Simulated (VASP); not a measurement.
A 71-atom supercell of GaN (wurtzite) holds Ga vacancy in charge state +0. It is relaxed twice, with the total moment held at 1 and at 3 μB. All values below come from PBE GGA, VASP's PBE PAW potentials (set 64) (plane waves; VASP). Run with PREC = Normal, LREAL = Auto, ISYM = 0, EDIFF = 1E-5, 400 eV cut-off, 1×1×1 Γ-centred mesh, Gaussian smearing of 0.050 eV, potentials Ga N.

The supercell is sampled at Γ alone, which is coarse: total energies, pressure and levels can be off, energies of defects by several tenths of an eV.

Which spin state lies lower, and by how much?

The state with 3 μB lies lower, by 0.08 eV.

The cell is a supercell with a defect, built from GaN (wurtzite).
